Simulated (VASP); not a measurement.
# SrRh (Fm-3m) in VASP: reference runs

How does SrRh come out in PBE? The cell is run as given and disturbed.

All numbers are computed with VASP 6.6.1; they aren't measurements. Logs are shortened: lines on timing, memory, paths and dates and some standing lists are left out, and cuts for length are marked.

### Step 1. The crystal as given

The structure is cubic, space group Fm-3m (No. 225). Conventional cell: a = 5.985 Å, b = 5.985 Å, c = 5.985 Å, α = 90.00°, β = 90.00°, γ = 90.00°. Around Sr (site symmetry m-3m) lie 6 Rh at 2.99 Å. Rh (site symmetry m-3m) has 6 Sr at 2.99 Å as nearest neighbours.

The cell was built by a generator and needn't be a form met in nature.

### Step 2. Single point, PBE

File INCAR:

```
SYSTEM = SrRh
ALGO = Normal ; EDIFF = 1E-7
ENCUT = 520 ; GGA = PE
ISIF = 2 ; ISMEAR = -1
LASPH = .TRUE. ; LCHARG = .FALSE.
LREAL = .FALSE. ; LWAVE = .FALSE.
NBANDS = 20 ; NELM = 100
PREC = Accurate ; SIGMA = 0.05
```

File KPOINTS:

```
k-points
0
G
  8 8 8
  0 0 0
```

File POSCAR:

```
SrRh
1.0
    0.0000000000      2.9927300000      2.9927300000
    2.9927300000      0.0000000000      2.9927300000
    2.9927300000      2.9927300000      0.0000000000
Sr Rh
1 1
Direct
    0.0000000000      0.0000000000      0.0000000000
    0.5000000000      0.5000000000      0.5000000000
```

Potentials or basis: VASP PAW PBE potentials, release 64 (Sr_sv, Rh_pv).

On the command line:

```console
$ cat potpaw_PBE.64/Sr_sv/POTCAR potpaw_PBE.64/Rh_pv/POTCAR > POTCAR
$ mpirun -np 1 vasp_std > vasp.out
```

OUTCAR:

```text
SYSTEM = SrRh
   EDIFF = 1E-7
   ENCUT = 520
   GGA = PE
   ISIF = 2
   ISMEAR = -1
   LASPH = .TRUE.
   LREAL = .FALSE.
   NELM = 100
   PREC = Accurate

 ion  position               nearest neighbor table
   1  0.000  0.000  0.000-   2 2.99   2 2.99   2 2.99   2 2.99   2 2.99   2 2.99
   2  0.500  0.500  0.500-   1 2.99   1 2.99   1 2.99   1 2.99   1 2.99   1 2.99

  LATTYP: Found a face centered cubic cell.
 ALAT       =     5.9854600000

  Lattice vectors:

 A1 = (   0.0000000000,   2.9927300000,   2.9927300000)
 A2 = (   2.9927300000,   0.0000000000,   2.9927300000)
 A3 = (   2.9927300000,   2.9927300000,   0.0000000000)

Analysis of symmetry for initial positions (statically):
=====================================================================
 Subroutine PRICEL returns:
 Original cell was already a primitive cell.

 Routine SETGRP: Setting up the symmetry group for a
 face centered cubic supercell.

 Subroutine GETGRP returns: Found 48 space group operations
 (whereof 48 operations were pure point group operations)
 out of a pool of 48 trial point group operations.

The static configuration has the point symmetry O_h .

Analysis of symmetry for dynamics (positions and initial velocities):
=====================================================================
 Subroutine PRICEL returns:
 Original cell was already a primitive cell.

 Routine SETGRP: Setting up the symmetry group for a
 face centered cubic supercell.

 Subroutine GETGRP returns: Found 48 space group operations
 (whereof 48 operations were pure point group operations)
 out of a pool of 48 trial point group operations.

The dynamic configuration has the point symmetry O_h .

 Subroutine INISYM returns: Found 48 space group operations
 (whereof 48 operations are pure point group operations),
 and found     1 'primitive' translations

----------------------------------------------------------------------------------------

                                     Primitive cell

  volume of cell :      53.6084

  direct lattice vectors                    reciprocal lattice vectors
     0.000000000  2.992730000  2.992730000    -0.167071537  0.167071537  0.167071537
     2.992730000  0.000000000  2.992730000     0.167071537 -0.167071537  0.167071537
     2.992730000  2.992730000  0.000000000     0.167071537  0.167071537 -0.167071537

  length of vectors
     4.232359355  4.232359355  4.232359355     0.289376390  0.289376390  0.289376390

  position of ions in fractional coordinates (direct lattice)
     0.000000000  0.000000000  0.000000000
[... 77 lines left out ...]
   NELM   =    100;   NELMIN=  2; NELMDL= -5     # of ELM steps
   EDIFF  = 0.1E-06   stopping-criterion for ELM
   LREAL  =      F    real-space projection
   EDIFFG = 0.1E-05   stopping-criterion for IOM
   NSW    =      0    number of steps for IOM
   IBRION =     -1    ionic relax: 0-MD 1-quasi-New 2-CG
   NFREE  =      0    steps in history (QN), initial steepest desc. (CG)
   ISIF   =      2    stress and relaxation
   ISYM   =      2    0-nonsym 1-usesym 2-fastsym
   POTIM  = 0.5000    time-step for ionic-motion
   TEBEG  =    0.0;   TEEND  =   0.0 temperature during run
   PSTRESS=    0.0 pullay stress
   NELECT =      25.0000    total number of electrons
   NUPDOWN=      -1.0000    fix difference up-down
   EMIN   =  10.00;   EMAX   =-10.00  energy-range for DOS
   EFERMI =   0.00;   METHOD = LEGACY
   ISMEAR =    -1;   SIGMA  =   0.05  broadening in eV -4-tet -1-fermi 0-gaus
   EFERMI_NEDOS =   21; number of points for ismear=-14 and -15
   IALGO  =     38    algorithm
   IMIX   =      4    mixing-type and parameters
     AMIX     =   0.40;   BMIX     =  1.00
     AMIX_MAG =   1.60;   BMIX_MAG =  1.00
  volume/ion in A,a.u.               =      26.80       180.88
  Fermi-wavevector in a.u.,A,eV,Ry     =   1.269533  2.399069 21.928698  1.611714
  Thomas-Fermi vector in A             =   2.402569
   LORBIT       =      0    0 simple, 1 ext, 2 COOP (PROOUT), +10 PAW based schemes
   GGA     = PE    functional components
   LHFCALC =     F    Hartree Fock is set to
   AEXX    =    0.0000 exact exchange contribution
   IVDW    =     0    specifies the selected vdW correction
   LEPSILON=     F    determine dielectric tensor
   LRPA    =     F    only Hartree local field effects (RPA)
 non-spin polarized calculation
  energy-cutoff  :      520.00
  volume of cell :       53.61
 maximum number of plane-waves:      1459
   NGX = 15   NGY = 15   NGZ = 15

 number of electron      24.9999999 magnetization

 Free energy of the ion-electron system (eV)
  ---------------------------------------------------
  ext. energy  EPLUGINS =         0.00000000
  ---------------------------------------------------
  free energy    TOTEN  =        -8.09498383 eV

  energy without entropy =       -8.07675674  energy(sigma->0) =       -8.08587028

 E-fermi :   3.5456     XC(G=0):  -9.8480

 val. band max:        3.5386765269   @ k =   0.5000   0.3750   0.1250
 cond. band min:       3.5753715239   @ k =  -0.3750   0.1250   0.0000
 fundamental gap:      0.0366949970
 Fermi energy:         3.5455723553

 k-point     1 :       0.0000    0.0000    0.0000
  band No.  band energies     occupation
      1     -40.9216      2.00000
      2     -40.9216      2.00000
      3     -40.9216      2.00000
      4     -30.6110      2.00000
      5     -12.5987      2.00000
      6     -12.5987      2.00000
[... 541 lines left out ...]
     19      10.9304      0.00000
     20      14.0707      0.00000

 [... further k-points ...]

------------------------ aborting loop because EDIFF is reached ----------------------------------------

  FORCE on cell =-STRESS in cart. coord.  units (eV):
  Direction    XX          YY          ZZ          XY          YZ          ZX
  --------------------------------------------------------------------------------------
  -------------------------------------------------------------------------------------
  Total        0.1067837      0.1067837      0.1067837      0.0000000      0.0000000      0.0000000
  in kB        3.1914133      3.1914133      3.1914133      0.0000000      0.0000000      0.0000000
  external PRESSURE =       3.1914133 kB  Pullay stress =       0.0000000 kB

 VOLUME and BASIS-vectors are now :
 -----------------------------------------------------------------------------
  energy-cutoff  :      520.00
  volume of cell :       53.61
      direct lattice vectors                 reciprocal lattice vectors
     0.000000000  2.992730000  2.992730000    -0.167071537  0.167071537  0.167071537
     2.992730000  0.000000000  2.992730000     0.167071537 -0.167071537  0.167071537
     2.992730000  2.992730000  0.000000000     0.167071537  0.167071537 -0.167071537

 POSITION                                       TOTAL-FORCE (eV/Angst)
 -----------------------------------------------------------------------------------
      0.00000      0.00000      0.00000        -0.000000     -0.000000     -0.000000
      2.99273      2.99273      2.99273         0.000000      0.000000      0.000000
 -----------------------------------------------------------------------------------
    total drift:                                0.000000     -0.000000      0.000000

  FREE ENERGIE OF THE ION-ELECTRON SYSTEM (eV)
  ---------------------------------------------------
  free  energy   TOTEN  =        -8.0949838272 eV

  energy  without entropy=       -8.0767567356  energy(sigma->0) =       -8.08587028
```

OSZICAR:

```text
N       E                     dE             d eps       ncg     rms          rms(c)
DAV:   1     0.194693635669E+03    0.19469E+03   -0.14529E+04  1192   0.122E+03
DAV:   2    -0.210138266974E+01   -0.19680E+03   -0.19241E+03  1292   0.333E+02
DAV:   3    -0.794783550800E+01   -0.58465E+01   -0.57890E+01  1540   0.540E+01
DAV:   4    -0.814261886699E+01   -0.19478E+00   -0.19427E+00  1544   0.745E+00
DAV:   5    -0.814611912222E+01   -0.35003E-02   -0.34989E-02  1484   0.882E-01    0.181E+01
DAV:   6    -0.812886033356E+01    0.17259E-01   -0.48533E-01  1292   0.310E+00    0.127E+01
DAV:   7    -0.822819071298E+01   -0.99330E-01   -0.14352E+00  1228   0.641E+00    0.323E+00
DAV:   8    -0.809431182095E+01    0.13388E+00   -0.60193E-01  1236   0.379E+00    0.449E-01
DAV:   9    -0.809484105395E+01   -0.52923E-03   -0.91111E-03  1412   0.491E-01    0.238E-01
DAV:  10    -0.809494721243E+01   -0.10616E-03   -0.40344E-04  1652   0.899E-02    0.177E-01
DAV:  11    -0.809498306286E+01   -0.35850E-04   -0.83469E-05  1284   0.619E-02    0.845E-02
DAV:  12    -0.809498368607E+01   -0.62320E-06   -0.46800E-06  1568   0.134E-02    0.316E-02
DAV:  13    -0.809498428505E+01   -0.59898E-06   -0.16492E-06  1820   0.838E-03    0.104E-02
DAV:  14    -0.809498394445E+01    0.34060E-06   -0.10048E-07   996   0.230E-03    0.446E-03
DAV:  15    -0.809498382493E+01    0.11951E-06   -0.24379E-08   644   0.117E-03    0.261E-03
DAV:  16    -0.809498382725E+01   -0.23151E-08   -0.32069E-09   616   0.337E-04
   1 F= -.80949838E+01 E0= -.80858703E+01  d E =-.182271E-01
```

Wall time 46 s (1 thread of AMD EPYC 7R43 (Zen 3), shared host); peak memory 0.16 GiB.

What came out:

```
Free energy            : -8.0950 eV
Pressure               : 0.3 GPa
Band gap on the k mesh : none (metal or under the smearing width)
```

Levels at points of the mesh, in eV from the Fermi level:
```csv
k point,band 11,band 12,band 13,band 14,band 15,band 16
"(0.00, 0.00, 0.00)",-1.26,-1.26,-1.26,5.75,5.75,5.75
"(0.50, 0.00, 0.00)",-0.32,-0.29,-0.29,1.11,3.12,3.12
"(0.50, 0.50, 0.00)",-0.29,-0.21,-0.21,1.81,4.58,5.76
```

### Step 3. Single point, PBE (atoms moved at random, drawn with an rms of 0.05 Å)

File INCAR:

```
  PREC = Accurate
  ENCUT = 520
  EDIFF = 1E-7
  ISMEAR = -1
  SIGMA = 0.05
  LREAL = False
  LASPH = True
  NELM = 80
  ALGO = Normal
  ISIF = 2
  LWAVE = False
  LCHARG = False
  GGA = PE
  NBANDS = 20
```

File KPOINTS:

```
regular mesh
0
Gamma
  8 8 8
```

File POSCAR:

```
SrRh
1.0
    0.0000000000      2.9927300000      2.9927300000
    2.9927300000      0.0000000000      2.9927300000
    2.9927300000      2.9927300000      0.0000000000
Sr Rh
1 1
Direct
   -0.0243380000      0.0064450000      0.0065760000
    0.5035810000      0.4987760000      0.5054230000
```

Potentials or basis: VASP PAW PBE potentials, release 64 (Sr_sv, Rh_pv).

On the command line:

```console
$ cat potpaw_PBE.64/Sr_sv/POTCAR potpaw_PBE.64/Rh_pv/POTCAR > POTCAR
$ mpirun -np 1 vasp_std > vasp.out
```

Run time: 7 min. Hardware: 1 thread of AMD EPYC 7R43 (Zen 3), shared host; peak memory 0.35 GiB.

The run converged. Its results:

| Quantity | Value |
| --- | --- |
| Free energy | -8.0812 eV |
| Pressure | 0.4 GPa |
| Largest force | 0.264 eV/Å |
| Band gap on the k mesh | none (metal or under the smearing width) |

Forces on the atoms (eV/Å):
```
Sr  -0.067  0.204  0.154
Rh   0.067 -0.204 -0.154
```

Stress tensor (GPa, compression positive):
```
 0.31  0.05  0.04
 0.05  0.48 -0.12
 0.04 -0.12  0.40
```

Levels at points of the mesh, in eV from the Fermi level:
```tsv
k point	band 9	band 10	band 11	band 12	band 13	band 14	band 15	band 16	band 17	band 18
(0.00, 0.00, 0.00)	-1.35	-1.34	-1.26	-1.26	-1.25	5.67	5.73	5.75	7.69	7.72
(0.50, 0.00, 0.00)	-0.65	-0.64	-0.33	-0.30	-0.29	1.11	3.12	3.13	6.54	6.55
(0.00, 0.50, 0.00)	-0.68	-0.64	-0.33	-0.30	-0.25	1.10	3.13	3.15	6.53	6.55
(0.00, 0.00, 0.50)	-0.69	-0.64	-0.33	-0.30	-0.25	1.10	3.13	3.15	6.54	6.55
(0.50, 0.50, 0.50)	-0.67	-0.64	-0.33	-0.29	-0.27	1.10	3.13	3.14	6.53	6.56
(0.50, 0.50, 0.00)	-1.35	-0.98	-0.29	-0.22	-0.21	1.82	4.52	5.76	5.82	7.22
(0.00, 0.50, 0.50)	-1.35	-0.98	-0.28	-0.22	-0.21	1.81	4.50	5.76	5.85	7.23
(0.50, 0.00, 0.50)	-1.35	-0.98	-0.30	-0.22	-0.22	1.83	4.54	5.76	5.80	7.23
```
